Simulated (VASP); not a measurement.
Level of theory: PBE GGA, VASP's PBE PAW potentials (set 64) (plane waves; VASP).

VASP input:

**KPOINTS**
```
kpoints
0
gamma
  3 3 1
```

### INCAR
```
SYSTEM  =  CdS(110) slab
PREC  =  Normal; ENCUT  =  400; LREAL  =  Auto
LASPH  =  .TRUE.
EDIFF  =  1E-6; NELM  =  100; NELMIN  =  4
ALGO  =  Normal; LMAXMIX  =  4
ISMEAR  =  0; SIGMA  =  0.05
GGA  =  PE
LWAVE  =  .FALSE.; LCHARG  =  .FALSE.; LORBIT  =  11
LVHAR  =  .TRUE.
DIPOL  =  0.5 0.5 0.5
LDIPOL  =  .TRUE.; IDIPOL  =  3
```

POSCAR:
```
CdS(110) slab
29.9541170
  0.2431566667   0.0000000000   0.0000000000
  0.0000000000   0.2280067744   0.0000000000
  0.0000000000   0.0000000000   1.0000000141
Cd S
14 14
direct
  0.1143791279   0.0324579301   0.3042838665
  0.8856208721   0.5324579301   0.3042838665
  0.6650906676   0.9894874498   0.3563123168
  0.3349093324   0.4894874498   0.3563123168
  0.1661914210   0.9950006732   0.4307744644
  0.8338085790   0.4950006732   0.4307744644
  0.6693866810   0.9946420130   0.5000000000
  0.3306133190   0.4946420130   0.5000000000
  0.1661914210   0.9950006732   0.5692255356
  0.8338085790   0.4950006732   0.5692255356
  0.6650906676   0.9894874498   0.6436876832
  0.3349093324   0.4894874498   0.6436876832
  0.1143791279   0.0324579301   0.6957161335
  0.8856208721   0.5324579301   0.6957161335
  0.1820588769   0.3766450883   0.2844505147
  0.8179411231   0.8766450883   0.2844505147
  0.6703321770   0.3699160375   0.3597632541
  0.3296678230   0.8699160375   0.3597632541
  0.1691602134   0.3731086014   0.4289576577
  0.8308397866   0.8731086014   0.4289576577
  0.6647612083   0.3711264263   0.5000000000
  0.3352387917   0.8711264263   0.5000000000
  0.1691602134   0.3731086014   0.5710423423
  0.8308397866   0.8731086014   0.5710423423
  0.6703321770   0.3699160375   0.6402367459
  0.3296678230   0.8699160375   0.6402367459
  0.1820588769   0.3766450883   0.7155494853
  0.8179411231   0.8766450883   0.7155494853
```

POTCAR, in this order: Cd S (PBE.64 set). Program: vasp_std. Read from the step before: WAVECAR.

Output

### OSZICAR
```
       N       E                     dE             d eps       ncg     rms          rms(c)
DAV:   1    -0.840640825300E+02   -0.84064E+02   -0.14277E-05  1033   0.103E-02    0.623E-03
DAV:   2    -0.840640818440E+02    0.68609E-06   -0.39510E-06  1040   0.926E-03    0.444E-03
DAV:   3    -0.840640817371E+02    0.10683E-06   -0.59121E-07   712   0.160E-03    0.334E-03
DAV:   4    -0.840640817210E+02    0.16171E-07   -0.18601E-07   696   0.113E-03
   1 F= -.84064082E+02 E0= -.84064082E+02  d E =-.290451E-15
```

**OUTCAR**
```
------------------------ aborting loop because EDIFF is reached ----------------------------------------
  FORCE on cell =-STRESS in cart. coord.  units (eV):
  Direction    XX          YY          ZZ          XY          YZ          ZX
  --------------------------------------------------------------------------------------
  Total       -2.7456609     -1.9183275     -2.1956232      0.0000000      0.0000000      0.0000000
  in kB       -2.9522558     -2.0626704     -2.3608309      0.0000000      0.0000000      0.0000000
  external PRESSURE =      -2.4585857 kB  Pullay stress =       0.0000000 kB
  volume of cell :     1490.06
      direct lattice vectors                 reciprocal lattice vectors
     7.283543244  0.000000000  0.000000000     0.137295814  0.000000000  0.000000000
     0.000000000  6.829741598  0.000000000     0.000000000  0.146418424  0.000000000
     0.000000000  0.000000000 29.954117424     0.000000000  0.000000000  0.033384392
 POSITION                                       TOTAL-FORCE (eV/Angst)
 -----------------------------------------------------------------------------------
      0.83309      0.22168      9.11455        -0.013115      0.000628      0.002570
      6.45046      3.63655      9.11455         0.013115      0.000628      0.002570
      4.84422      6.75794     10.67302        -0.005792      0.015182      0.016977
      2.43933      3.34307     10.67302         0.005792      0.015182      0.016977
      1.21046      6.79560     12.90347        -0.009670      0.007501     -0.010004
      6.07308      3.38073     12.90347         0.009670      0.007501     -0.010004
      4.87551      6.79315     14.97706        -0.008621     -0.023246     -0.000000
      2.40804      3.37828     14.97706         0.008621     -0.023246     -0.000000
      1.21046      6.79560     17.05065        -0.009670      0.007501      0.010004
      6.07308      3.38073     17.05065         0.009670      0.007501      0.010004
      4.84422      6.75794     19.28110        -0.005792      0.015182     -0.016977
      2.43933      3.34307     19.28110         0.005792      0.015182     -0.016977
      0.83309      0.22168     20.83956        -0.013115      0.000628     -0.002570
      6.45046      3.63655     20.83956         0.013115      0.000628     -0.002570
      1.32603      2.57239      8.52046         0.005747      0.001188      0.017474
      5.95751      5.98726      8.52046        -0.005747      0.001188      0.017474
      4.88239      2.52643     10.77639        -0.001364     -0.005806     -0.007915
      2.40115      5.94130     10.77639         0.001364     -0.005806     -0.007915
      1.23209      2.54824     12.84905        -0.016180     -0.009876     -0.017150
      6.05146      5.96311     12.84905         0.016180     -0.009876     -0.017150
      4.84182      2.53470     14.97706         0.017091      0.005614     -0.000000
      2.44173      5.94957     14.97706        -0.017091      0.005614     -0.000000
      1.23209      2.54824     17.10507        -0.016180     -0.009876      0.017150
      6.05146      5.96311     17.10507         0.016180     -0.009876      0.017150
      4.88239      2.52643     19.17773        -0.001364     -0.005806      0.007915
      2.40115      5.94130     19.17773         0.001364     -0.005806      0.007915
      1.32603      2.57239     21.43365         0.005747      0.001188     -0.017474
      5.95751      5.98726     21.43365        -0.005747      0.001188     -0.017474
 -----------------------------------------------------------------------------------
    total drift:                                0.000000      0.018158      0.000042
  FREE ENERGIE OF THE ION-ELECTRON SYSTEM (eV)
  ---------------------------------------------------
  free  energy   TOTEN  =       -84.0640817210 eV

  energy  without entropy=      -84.0640817210  energy(sigma->0) =      -84.06408172

 total charge

# of ion       s       p       d       tot
------------------------------------------
    1        0.463   0.284   9.548  10.294
    2        0.463   0.284   9.548  10.294
    3        0.417   0.292   9.560  10.268
    4        0.417   0.292   9.560  10.268
    5        0.416   0.296   9.560  10.272
    6        0.416   0.296   9.560  10.272
    7        0.415   0.295   9.561  10.272
    8        0.415   0.295   9.561  10.272
    9        0.416   0.296   9.560  10.272
   10        0.416   0.296   9.560  10.272
   11        0.417   0.292   9.560  10.268
   12        0.417   0.292   9.560  10.268
   13        0.463   0.284   9.548  10.294
   14        0.463   0.284   9.548  10.294
   15        1.342   2.340   0.000   3.682
   16        1.342   2.340   0.000   3.682
   17        1.327   2.376   0.000   3.703
   18        1.327   2.376   0.000   3.703
   19        1.326   2.374   0.000   3.700
   20        1.326   2.374   0.000   3.700
   21        1.325   2.383   0.000   3.708
   22        1.325   2.383   0.000   3.708
   23        1.326   2.374   0.000   3.700
   24        1.326   2.374   0.000   3.700
   25        1.327   2.376   0.000   3.703
   26        1.327   2.376   0.000   3.703
   27        1.342   2.340   0.000   3.682
   28        1.342   2.340   0.000   3.682
--------------------------------------------------
tot         24.643  37.202 133.792 195.636
```
(Selected blocks of OUTCAR.)

The cell is a thin slab with vacuum, built from CdS (wurtzite): (110) face.
